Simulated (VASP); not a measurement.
VASP input:

INCAR:
```
SYSTEM = SrTe
PREC = Accurate
ENCUT = 400
EDIFF = 1E-6
NELM = 25
ALGO = VeryFast
LREAL = .FALSE.
LASPH = .TRUE.
ISMEAR = 0
SIGMA = 0.05
GGA = PE
LMAXMIX = 4
LWAVE = .FALSE.
LCHARG = .FALSE.
ISIF = 2
HFSCREEN = 0.2
AEXX = 0.25
LHFCALC = .TRUE.
PRECFOCK = Fast
ISYM = 3
```

**POSCAR**
```
SrTe
1
    0.0000000000     3.3300000000     3.3300000000
    3.3300000000     0.0000000000     3.3300000000
    3.3300000000     3.3300000000     0.0000000000
Sr Te
1 1
Direct
  0.0000000000   0.0000000000   0.0000000000
  0.5000000000   0.5000000000   0.5000000000
```

File KPOINTS:
```
Automatic mesh
0
Gamma
2 2 2
0 0 0
```

POTCAR, in this order: Sr_sv Te (PBE.64 set). Program: vasp_std.

What VASP printed:

File standard output:
```
 POSCAR found type information on POSCAR SrTe
 POSCAR found :  2 types and       2 ions
 Reading from existing POTCAR
 Reading from existing POTCAR
 LDA part: xc-table for (Slater+PW92), standard interpolation
 POSCAR, INCAR and KPOINTS ok, starting setup
 WAVECAR not read
 entering main loop
       N       E                     dE             d eps       ncg     rms          rms(c)
RMM:   1    -0.166752101565E+04   -0.16675E+04   -0.45584E+03    36   0.818E+02
RMM:   2    -0.177095362441E+04   -0.10343E+03   -0.12224E+03    36   0.195E+02
RMM:   3    -0.178701316173E+04   -0.16060E+02   -0.30675E+02    36   0.106E+02
RMM:   4    -0.178821682721E+04   -0.12037E+01   -0.54636E+01    36   0.511E+01
RMM:   5    -0.178755262134E+04    0.66421E+00   -0.15255E+01    36   0.242E+01
RMM:   6    -0.178750342059E+04    0.49201E-01   -0.72976E+00    36   0.161E+01
RMM:   7    -0.178792262483E+04   -0.41920E+00   -0.89029E+00    36   0.115E+01
RMM:   8    -0.178782257753E+04    0.10005E+00   -0.51944E+01    36   0.188E+01
RMM:   9    -0.178741067042E+04    0.41191E+00   -0.30010E+00   116   0.917E+00
RMM:  10    -0.178727163365E+04    0.13904E+00   -0.11421E+00   115   0.613E+00
RMM:  11    -0.178726304333E+04    0.85903E-02   -0.83990E-01   113   0.558E+00
RMM:  12    -0.178724510011E+04    0.17943E-01   -0.78246E-01   116   0.536E+00    0.655E+01
RMM:  13     0.568403095530E+02    0.18441E+04   -0.32771E+01   144   0.384E+01    0.211E+01
RMM:  14     0.546435541900E+02   -0.21968E+01   -0.15507E+00   118   0.909E+00    0.128E+01
RMM:  15     0.549973922177E+02    0.35384E+00   -0.83902E-01   111   0.639E+00    0.723E+00
RMM:  16     0.551257822952E+02    0.12839E+00   -0.73445E-01   115   0.589E+00    0.432E+00
RMM:  17     0.551943981730E+02    0.68616E-01   -0.67674E-01   116   0.563E+00    0.243E+00
RMM:  18     0.552390649438E+02    0.44667E-01   -0.64459E-01   114   0.556E+00    0.141E+00
RMM:  19     0.552572232313E+02    0.18158E-01   -0.69833E-01   126   0.550E+00    0.790E-01
RMM:  20     0.552618984339E+02    0.46752E-02   -0.66029E-01   123   0.539E+00    0.501E-01
RMM:  21     0.552706436979E+02    0.87453E-02   -0.66967E-01   124   0.539E+00    0.299E-01
RMM:  22     0.552727997762E+02    0.21561E-02   -0.67147E-01   126   0.537E+00    0.189E-01
RMM:  23     0.552733409717E+02    0.54120E-03   -0.66012E-01   125   0.536E+00    0.128E-01
RMM:  24     0.552759215947E+02    0.25806E-02   -0.66164E-01   127   0.536E+00    0.811E-02
RMM:  25     0.552761151665E+02    0.19357E-03   -0.66120E-01   128   0.536E+00

 -----------------------------------------------------------------------------
|                                                                             |
|           W    W    AA    RRRRR   N    N  II  N    N   GGGG   !!!           |
|           W    W   A  A   R    R  NN   N  II  NN   N  G    G  !!!           |
|           W    W  A    A  R    R  N N  N  II  N N  N  G       !!!           |
|           W WW W  AAAAAA  RRRRR   N  N N  II  N  N N  G  GGG   !            |
|           WW  WW  A    A  R   R   N   NN  II  N   NN  G    G                |
|           W    W  A    A  R    R  N    N  II  N    N   GGGG   !!!           |
|                                                                             |
|     The electronic self-consistency was not achieved in the given           |
|     number of steps (NELM). The forces and other quantities evaluated       |
|     might not be reliable so examine the results carefully. If you find     |
|     spurious results, we suggest increasing NELM, if you were close to      |
|     convergence or switching to a different ALGO or adjusting the           |
|     density mixing parameters otherwise.                                    |
|                                                                             |
 -----------------------------------------------------------------------------

   1 F= 0.55276115E+02 E0= 0.55276115E+02  d E =-.168788E-12
```

OUTCAR:
```
------------------------ aborting loop EDIFF was not reached (unconverged)  ----------------------------
  FORCE on cell =-STRESS in cart. coord.  units (eV):
  Direction    XX          YY          ZZ          XY          YZ          ZX
  --------------------------------------------------------------------------------------
  Total       -5.0879200     -5.0879200     -5.0879200     -0.0000000      0.0000000     -0.0000000
  in kB     -110.3794334   -110.3794334   -110.3794334     -0.0000000      0.0000000     -0.0000000
  external PRESSURE =    -110.3794334 kB  Pullay stress =       0.0000000 kB
  volume of cell :       73.85
      direct lattice vectors                 reciprocal lattice vectors
     0.000000000  3.330000000  3.330000000    -0.150150150  0.150150150  0.150150150
     3.330000000  0.000000000  3.330000000     0.150150150 -0.150150150  0.150150150
     3.330000000  3.330000000  0.000000000     0.150150150  0.150150150 -0.150150150
 POSITION                                       TOTAL-FORCE (eV/Angst)
 -----------------------------------------------------------------------------------
      0.00000      0.00000      0.00000         0.000000      0.000000      0.000000
      3.33000      3.33000      3.33000        -0.000000     -0.000000     -0.000000
 -----------------------------------------------------------------------------------
    total drift:                                0.132127     -0.050910     -0.020067
  FREE ENERGIE OF THE ION-ELECTRON SYSTEM (eV)
  ---------------------------------------------------
  free  energy   TOTEN  =        55.2761151665 eV

  energy  without entropy=       55.2761151665  energy(sigma->0) =       55.27611517

  exchange ACFDT corr.  =        -0.00000000  see jH, gK, PRB 81, 115126
```
(Selected blocks of OUTCAR.)

Read input and log: which fault does this run have?
A. LEPSILON was set with a meta-GGA
B. NELM is too small, so the electronic loop ends before EDIFF is met
C. simple mixing (IMIX = 1) with AMIX above 1 overshoots
D. a hybrid functional was run with ALGO = VeryFast

D, a hybrid functional was run with ALGO = VeryFast. Convergence was not reached. Against the sound run, the energy per atom (σ→0) rises by 32.126 eV/atom; the pressure falls by 13.38 GPa; the band gap falls by 1.50 eV.

To mend it, set ALGO = Normal.

The mended run (HSE06 screened hybrid, plane waves, VASP's PBE PAW potentials (set 64)) converges, and its OSZICAR ends with
```
   1 F= -.89762217E+01 E0= -.89762217E+01  d E =-.199114E-17
```

The compound is SrTe in the rock salt structure. The cell was not relaxed at this level.
